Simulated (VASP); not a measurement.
Calculation: PBEsol GGA, VASP's PBE PAW potentials (set 64) (plane waves; VASP).

VASP ran on this input.

### INCAR
```
SYSTEM = C
PREC = Accurate; ENCUT = 620; LREAL = .FALSE.
LASPH = .TRUE.
EDIFF = 1E-6; NELM = 100; ALGO = Normal
ISMEAR = 0; SIGMA = 0.05
GGA = PS
IBRION = 2; NSW = 30; ISIF = 3
EDIFFG = -0.01
LWAVE = .FALSE.; LCHARG = .FALSE.
LATTICE_CONSTRAINTS = .FALSE. .FALSE. .TRUE.
```

**POSCAR**
```
C
1
    2.4648607685     0.0000000000     0.0000000000
    0.0000000000     2.4648607685     0.0000000000
    0.0000000000     0.0000000000     3.5732242328
C
4
Direct
  0.0000000000   0.0000000000   0.0000000000
  0.5000000000   0.0000000000   0.2500000000
  0.5000000000   0.5000000000   0.5000000000
  0.0000000000   0.5000000000   0.7500000000
```

KPOINTS:
```
Regular mesh
0
G
 9 9 6
```

POTCAR, in this order: C (PBE.64 set). Program: vasp_std.

The resulting files:

### OSZICAR
```
       N       E                     dE             d eps       ncg     rms          rms(c)
DAV:   1     0.377738105544E+02    0.37774E+02   -0.10076E+04  1440   0.153E+03
DAV:   2    -0.373671207106E+02   -0.75141E+02   -0.68326E+02  2080   0.231E+02
DAV:   3    -0.399239852769E+02   -0.25569E+01   -0.25396E+01  1868   0.403E+01
DAV:   4    -0.399445844954E+02   -0.20599E-01   -0.20569E-01  1812   0.409E+00
DAV:   5    -0.399448630316E+02   -0.27854E-03   -0.27845E-03  1796   0.449E-01    0.833E+00
DAV:   6    -0.388294914461E+02    0.11154E+01   -0.73204E-01  1580   0.688E+00    0.492E+00
DAV:   7    -0.384426918825E+02    0.38680E+00   -0.83264E-01  1604   0.750E+00    0.104E+00
DAV:   8    -0.384434732001E+02   -0.78132E-03   -0.14333E-02  1780   0.104E+00    0.360E-02
DAV:   9    -0.384435081361E+02   -0.34936E-04   -0.10371E-04  1692   0.101E-01    0.234E-02
DAV:  10    -0.384435244697E+02   -0.16334E-04   -0.11315E-05  1776   0.358E-02    0.292E-03
DAV:  11    -0.384435241485E+02    0.32111E-06   -0.41089E-07  1212   0.552E-03
   1 F= -.38443524E+02 E0= -.38443524E+02  d E =-.384435E+02
```

OUTCAR:
```
------------------------ aborting loop because EDIFF is reached ----------------------------------------
  FORCE on cell =-STRESS in cart. coord.  units (eV):
  Direction    XX          YY          ZZ          XY          YZ          ZX
  --------------------------------------------------------------------------------------
  Total        3.3158419      3.3158419     -0.0027277      0.0000000      0.0000000      0.0000000
  in kB      244.7142960    244.7142960     -0.2013118      0.0000000      0.0000000      0.0000000
  external PRESSURE =     163.0757600 kB  Pullay stress =       0.0000000 kB
  volume of cell :       21.71
      direct lattice vectors                 reciprocal lattice vectors
     2.464860768  0.000000000  0.000000000     0.405702429  0.000000000  0.000000000
     0.000000000  2.464860768  0.000000000     0.000000000  0.405702429  0.000000000
     0.000000000  0.000000000  3.573224233     0.000000000  0.000000000  0.279859291
 POSITION                                       TOTAL-FORCE (eV/Angst)
 -----------------------------------------------------------------------------------
      0.00000      0.00000      0.00000        -0.000000     -0.000000      0.000000
      1.23243      0.00000      0.89331         0.000000      0.000000      0.000000
      1.23243      1.23243      1.78661        -0.000000     -0.000000      0.000000
      0.00000      1.23243      2.67992         0.000000      0.000000     -0.000000
 -----------------------------------------------------------------------------------
    total drift:                                0.000000      0.000000      0.000000
  FREE ENERGIE OF THE ION-ELECTRON SYSTEM (eV)
  ---------------------------------------------------
  free  energy   TOTEN  =       -38.4435241485 eV

  energy  without entropy=      -38.4435241485  energy(sigma->0) =      -38.44352415

 reached required accuracy - stopping structural energy minimisation
```
(Selected blocks of OUTCAR.)

The compound is C in the diamond structure. This cell is a film held at an in-plane strain of -2 % and -2 %.
